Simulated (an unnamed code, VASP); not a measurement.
# Cross-check of ZnSe between VASP and the unnamed code

Wanted: the spread between two codes on one cell, functional and k mesh. The cell is generated by rule, not measured, and may not be a known phase. Of the first pair: The structure shown is the start of the unnamed-code relaxation below; VASP solves that cell, so the two are compared at the walk's first step.

Program: the unnamed code. Level of theory: plane waves, with VASP 6.6.1 beside it; PBE. Results are calculated unless marked as measured.

## 1. The starting structure

The structure is trigonal, space group R3m (No. 160). The conventional cell has a = 4.130 Å, b = 4.130 Å, c = 9.820 Å, α = 90.00°, β = 90.00°, γ = 120.00°. Nearest to Zn lie 4 Se at 2.45 to 2.52 Å. Nearest to Se lie 4 Zn at 2.45 to 2.52 Å. Farther neighbours and most contacts between anions are not listed.

## 2. The unnamed code: relaxation, PBE

The unnamed code runs on its default PAW (the set named soft_2) files.

The two programs are compared at the cell with which this relaxation starts, whose forces are those of its first step.

File input.yaml:

```yaml
crystal:
  lattice:
    - [4.13, 0.0, 0.0]
    - [-2.065, 3.5766849176, 0.0]
    - [0.0, 0.0, 9.8198769339]
  atoms:
    - { symbol: Zn, position: [0.0, 0.0, 0.0] }
    - { symbol: Se, position: [0.0, 0.0, 0.25] }
    - { symbol: Zn, position: [0.3333333333, 0.6666666667, 0.3333333333] }
    - { symbol: Se, position: [0.3333333333, 0.6666666667, 0.5833333333] }
    - { symbol: Zn, position: [0.6666666667, 0.3333333333, 0.6666666667] }
    - { symbol: Se, position: [0.6666666667, 0.3333333333, 0.9166666667] }
kpoints:
  mp_grid: { grid: [6, 6, 4] }
scf:
  occupations: { method: fixed }
  max_iter: 120
hamiltonian:
  xc: pbe
output: {}
relax:
  f_tol: 0.01
  max_steps: 40
  cell: { fix: [a, b, angles] }
```

On the command line:

```
> dft run input.yaml --threads 4 --pin off --max-ram 10240MiB --backend cpu --events-out ev --progress --plain --runs-dir out
```

Numbers of over 12 decimals in the logs are rounded to 6 here.

What it wrote:

```text
Engine: dft, aarch64-unknown-linux-gnu
Pseudopotentials: kind: paw
Pseudopotential: Zn, paw, valence charge 12, recommended cutoff 420 eV (normal), Zn.paw
Pseudopotential: Se, paw, valence charge 16, recommended cutoff 420 eV (normal), Se.paw
Functional definition: PBE
  parameter kappa = 0.804
  parameter beta = 0.066725
  exchange = pbe_x(kappa = kappa, mu = beta*pi^2/3)
  correlation = pbe_c(beta = beta)
Crystal: 6 atoms, lattice volume = 145.056 Å³
Basis set: ecut = 420 eV, 2805 PW (Γ), exchange–correlation on 60×60×144 points (8 copies of the dense FFT grid, shifted against one another)
Bands: 51, of which v1, the nominal top of the filled ones, is band 42 counted from 1 (41 counted from 0)
Symmetry: 18 space group operations
Space group: R3m (ITA 160), of the structure as read, at distance tolerance 5.3e-5 Å
k-points: 24 of 144 (time reversal used)
Non-local potential: Zn, projectors of the file, l = 0: 2, l = 1: 2, l = 2: 3, l = 3: 1
Non-local potential: Se, projectors of the file, l = 0: 2, l = 1: 2, l = 2: 3, l = 3: 1
PAW form: soft (Blöchl's): semilocal exchange-correlation on the pseudo side does not see the compensation charge
PAW one-centre angular grid: Zn, 590 points (default); XC on 64 Gauss nodes
PAW one-centre angular grid: Se, 590 points (default); XC on 64 Gauss nodes
Initial density: superposition of atomic densities (neutral atoms: chi_scale 0, normalization atom), corrected by the library's trained network
Initial wavefunctions: pseudopotential atomic-orbital guess
Functional: x = pbe(κ = 0.804, μ = 0.219515), c = pbe(β = 0.066725)
SCF iter   1: F=—  HF=-26368.562135 eV  |F-HF|=—  |Δ(HF+E_count)|=         —  Δρ=7.88e-4  dr2=1.52e-3  ethr=1.77e-3  ⟨swp⟩=5.0  Hψ=4241  notcnv=0  defer=150
preconditioner: auto → Resta (q_TF=auto, 2.491 Å⁻¹)  ε∞=5.3  [insulator: Δε(μ)=0.995 eV  Ē_g=10.891 eV  n_scr=36 (ndim 8)  ℏωp=22.7 eV  f_vac=0.137  ε∞_Penn≈5.3]
SCF iter   2: F=—  HF=-26368.561728 eV  |F-HF|=—  |Δ(HF+E_count)|=   4.07e-4  Δρ=4.63e-4  dr2=4.71e-4  ethr=1.80e-6  ⟨swp⟩=2.0  Hψ=1795  notcnv=0  defer=161
SCF iter   3: F=—  HF=-26368.561828 eV  |F-HF|=—  |Δ(HF+E_count)|=   1.00e-4  Δρ=3.16e-4  dr2=8.11e-5  ethr=5.60e-7  ⟨swp⟩=2.0  Hψ=1832  notcnv=0  defer=113
automatic band count: iteration 3 solves 49 bands in place of 51: the levels show a gap, and the empty bands left out lie too high to hold charge; the band table lists the bands solved (type scf.n_extra_bands for more)
SCF iter   4: F=—  HF=-26368.561795 eV  |F-HF|=—  |Δ(HF+E_count)|=   3.31e-5  Δρ=9.42e-5  dr2=1.35e-5  ethr=9.66e-8  ⟨swp⟩=2.0  Hψ=1707  notcnv=0  defer=58
SCF iter   5: F=—  HF=-26368.561829 eV  |F-HF|=—  |Δ(HF+E_count)|=   3.38e-5  Δρ=3.19e-5  dr2=2.92e-6  ethr=1.60e-8  ⟨swp⟩=2.1  Hψ=1703  notcnv=0  defer=63
SCF iter   6: F=—  HF=-26368.561834 eV  |F-HF|=—  |Δ(HF+E_count)|=   4.96e-6  Δρ=9.21e-6  dr2=1.37e-7  ethr=3.48e-9  ⟨swp⟩=2.0  Hψ=1777  notcnv=0  defer=84
SCF iter   7: F=-26368.561834 eV  HF=-26368.561834 eV  |F-HF|=5.82e-11  |Δ(HF+E_count)|=   3.43e-7  Δρ=1.93e-6  dr2=6.36e-9  ethr=1.19e-10  ⟨swp⟩=4.0  Hψ=4284  notcnv=0
SCF 1 converged in 7 iterations: F = -26368.561834 eV  dr2 = 6.36e-9
  greatest PAW one-centre occupation: 1.000 electrons in one spin orbital (limit 2), on the Se atom at site 5 (counted from 0), in its partial waves of l = 2
relax step   1: F+E_penalty+E_count = -26368.56183422 eV  Δ(F+E_penalty+E_count) = +0.000e0 eV  max|allowed force component| = 1.498e-1 eV/Å  Δτ_max = 0.0000 Å  P = -1.304 GPa  Ω = 145.056 Å³  fix = [a, b, alpha, beta, gamma]  reactions: a -2.247, b -2.247 GPa  (7 SCF iters, dr2 threshold 1.00e-7 eV, accepted)
[...]
relax step   2: F+E_penalty+E_count = -26368.56674168 eV  Δ(F+E_penalty+E_count) = -4.907e-3 eV  max|allowed force component| = 7.140e-2 eV/Å  Δτ_max = 0.0083 Å  P = -1.278 GPa  Ω = 144.856 Å³  energy of the carried Pulay correction = +6.162e-5 eV  fix = [a, b, alpha, beta, gamma]  reactions: a -2.118, b -2.118 GPa  (5 SCF iters, dr2 threshold 6.00e-7 eV, accepted)
[...]
relax step   3: F+E_penalty+E_count = -26368.56820934 eV  Δ(F+E_penalty+E_count) = -1.468e-3 eV  max|allowed force component| = 2.324e-3 eV/Å  Δτ_max = 0.0058 Å  P = -1.409 GPa  Ω = 145.136 Å³  energy of the carried Pulay correction = -2.436e-5 eV  fix = [a, b, alpha, beta, gamma]  reactions: a -2.083, b -2.083 GPa  (4 SCF iters, dr2 threshold 4.04e-7 eV, accepted)
[...]
relax step   4: F+E_penalty+E_count = -26368.56826515 eV  Δ(F+E_penalty+E_count) = -5.581e-5 eV  max|allowed force component| = 5.903e-5 eV/Å  Δτ_max = 0.0007 Å  P = -1.374 GPa  Ω = 145.034 Å³  energy of the carried Pulay correction = +6.882e-6 eV  fix = [a, b, alpha, beta, gamma]  reactions: a -2.061, b -2.061 GPa  (5 SCF iters, dr2 threshold 9.35e-9 eV, accepted)
[...]
relax step   5: F+E_penalty+E_count = -26368.56825824 eV  Δ(F+E_penalty+E_count) = +6.916e-6 eV  max|allowed force component| = 4.807e-5 eV/Å  Δτ_max = 0.0000 Å  P = -1.374 GPa  Ω = 145.034 Å³  fix = [a, b, alpha, beta, gamma]  reactions: a -2.061, b -2.061 GPa  stress off target by 1.81e-3 GPa on what of the cell is left free  SCF on the basis re-selected at this cell (its energy is not comparable with the rows above)  (4 SCF iters)
basis re-selected at this cell: Δ(F+E_penalty+E_count) = +6.916e-6 eV, ΔP = -0.000 GPa vs the last step (what re-selecting the basis moved, of the pressure what is left beyond the Pulay correction that the steps carried, after the strain that the cell walked since its last selection, with what the two solves' SCF thresholds leave and, on support functions, any second-order correction that the steps lacked; it is no m [...]
SCF converged after 4 iterations
Free energy (F): -26368.568258 eV
Harris-Foulkes:  -26368.568258 eV  (|F-HF|=7.28e-12)
Internal energy: -26368.568258 eV  (E = F + TS)
E sigma→0 (E₀):  -26368.568258 eV
Fermi energy:    6.067157 eV
--- Per-component energies (eV) ---
  E_band       = -1197.945221
  E_kinetic    = 746.277245
  E_local      = -13442.326500  (includes V_loc(G=0)·N_el)
  E_nonlocal   = 56.879228
  E_hartree    = 6213.636123
  E_xc         = -721.997868
  E_vxc        = -447.500524  (∫ρ·V_xc dr)
  E_paw        = -11220.325198  (= ΣΔE_a)
  E_vpaw       = -538.544199  (= ΣTr[D̂ρ^β])
  E_aug_tail   = -0.002771  (compensation charges beyond the density's cutoff)
  E_ewald      = -8000.708517
  E_smearing   = -0.000000  (= −TS)
  E_closure    = 0.000000  (closes the sum)
  Σ components = -26368.568258   (vs F -26368.568258, Δ=0.00e0)
--- Forces (eV/Å), atoms counted from 1 ---
  atom   1  Zn    -0.00000000     0.00000000    -0.00004786
  atom   2  Se     0.00000000    -0.00000000     0.00004828
  atom   3  Zn     0.00000000     0.00000000    -0.00004786
  atom   4  Se    -0.00000000    -0.00000000     0.00004828
  atom   5  Zn    -0.00000000     0.00000000    -0.00004786
  atom   6  Se     0.00000000    -0.00000000     0.00004828
  max |Σ_I F_I| component: 1.27e-6 eV/Å
--- Stress (GPa, compression-positive) ---
       -2.060578       0.000000       0.000000
       -0.000000      -2.060578       0.000000
        0.000000       0.000000      -0.001813
  P = ⅓ Tr σ = -1.3743 GPa (-13.743 kbar)
--- Relaxed structure (4 steps of the walk, 4 accepted, 1 SCFs on fresh bases) ---
  F+E_penalty+E_count = -26368.56825824 eV   max|allowed force component| = 4.807e-5 eV/Å   (the final SCF, on the basis selected at the relaxed cell)
  cell:  # Å, volume = 145.0340 Å³
    - [4.130000, 0, 0]
    - [-2.065000, 3.576685, 0]
    - [0, 0, 9.818361]
  atoms:
    - { symbol: Zn, position: [-4.555256201945433e-19, 0, -0.00149444] }
    - { symbol: Se, position: [4.555256201945433e-19, 0, 0.251494] }
    - { symbol: Zn, position: [0.333333, 0.666667, 0.331839] }
    - { symbol: Se, position: [0.333333, 0.666667, 0.584828] }
    - { symbol: Zn, position: [0.666667, 0.333333, 0.665172] }
    - { symbol: Se, position: [0.666667, 0.333333, 0.918161] }
```

Run time: 12 s. Hardware: 4 threads of Arm Neoverse V2, shared host; peak memory 0.51 GiB.

In the SCF lines HF is the Harris–Foulkes energy and dr2 the Hartree energy of the density residual, in eV; the loop may stop once dr2 is under the threshold and the program's other checks hold. Hψ counts applications of the Hamiltonian.

## 3. VASP: single point, PBE, start cell, pair 1

The same cell, functional and mesh now go to VASP, with its own data sets.

Lines of VASP's logs that name or quote its potential files are left out.

File INCAR:

```
SYSTEM = ZnSe
PREC = Accurate
ENCUT = 400
EDIFF = 1E-06
NELM = 120
ISMEAR = 0
SIGMA = 0.01
LREAL = .FALSE.
ALGO = Normal
GGA = PE
NBANDS = 33
LORBIT = 11
LWAVE = .FALSE.
LCHARG = .FALSE.
ISIF = 2
LASPH = .TRUE.
GGA_COMPAT = .FALSE.
EFERMI = MIDGAP
KPAR = 2
```

File POSCAR:

```
ZnSe
1.0
    4.1300000000      0.0000000000      0.0000000000
   -2.0650000000      3.5766850000      0.0000000000
    0.0000000000      0.0000000000      9.8198770000
Zn Se
3 3
Direct
    0.0000000000      0.0000000000      0.0000000000
    0.3333333333      0.6666666667      0.3333333333
    0.6666666667      0.3333333333      0.6666666667
    0.0000000000      0.0000000000      0.2500000085
    0.3333333333      0.6666666667      0.5833333418
    0.6666666667      0.3333333333      0.9166666752
```

File KPOINTS:

```
Automatic mesh
0
Gamma
6 6 4
0 0 0
```

PAW data sets: Zn and Se (PBE family, release 64).

On the command line:

```
> mpirun -np 2 vasp_std
```

What it wrote:

```text
[banner, memory and clock lines left out]
running    2 mpi-ranks, on    1 nodes
 distrk:  each k-point on    1 cores,    2 groups
 distr:  one band on    1 cores,    1 groups

 POSCAR found type information on POSCAR ZnSe
 POSCAR found :  2 types and       6 ions
 LDA part: xc-table for (Slater+PW92), standard interpolation
 POSCAR, INCAR and KPOINTS ok, starting setup
 FFT: planning ... GRIDC
 FFT: planning ... GRID_SOFT
 FFT: planning ... GRID
 WAVECAR not read
 entering main loop
       N       E                     dE             d eps       ncg     rms          rms(c)
DAV:   1     0.343160349093E+03    0.34316E+03   -0.21901E+04  1584   0.154E+03
DAV:   2     0.168976443506E+02   -0.32626E+03   -0.31895E+03  1636   0.348E+02
DAV:   3    -0.181269602128E+02   -0.35025E+02   -0.34839E+02  1917   0.117E+02
DAV:   4    -0.189254951428E+02   -0.79853E+00   -0.79748E+00  1806   0.179E+01
DAV:   5    -0.189323817816E+02   -0.68866E-02   -0.68851E-02  1937   0.160E+00    0.745E+00
DAV:   6    -0.180602374367E+02    0.87214E+00   -0.22008E+00  2184   0.327E+01    0.580E+00
DAV:   7    -0.180522211576E+02    0.80163E-02   -0.14471E+00  1738   0.600E+00    0.216E+00
DAV:   8    -0.180492177316E+02    0.30034E-02   -0.51476E-02  1877   0.267E+00    0.654E-01
DAV:   9    -0.180496616894E+02   -0.44396E-03   -0.11646E-02  2016   0.155E+00    0.137E-01
DAV:  10    -0.180497871194E+02   -0.12543E-03   -0.10723E-03  1792   0.407E-01    0.768E-02
DAV:  11    -0.180500179453E+02   -0.23083E-03   -0.41120E-04  1680   0.108E-01    0.185E-02
DAV:  12    -0.180500254194E+02   -0.74740E-05   -0.26687E-05  2056   0.832E-02    0.721E-03
DAV:  13    -0.180500290705E+02   -0.36512E-05   -0.12416E-05  1697   0.253E-02    0.344E-03
DAV:  14    -0.180500286414E+02    0.42916E-06   -0.11300E-06  1382   0.752E-03
   1 F= -.18050029E+02 E0= -.18050029E+02  d E =0.000000E+00
```

[end of part 1 of 2]

[Lines on the potential files, build, host, timing and source positions are cut from VASP's logs without a mark.]

[Logs are printed without paths, hosts, clocks, repeated set-up lines and the standing remarks that a program may print on its own settings, such as how far it seeks lower states.]

[Hosts, paths, dates, database ids (printed as entryN), source tags and the programs' standing remarks are cut or masked in the printed files.]

[VASP runs that did not converge can be left out without a line of their own.]
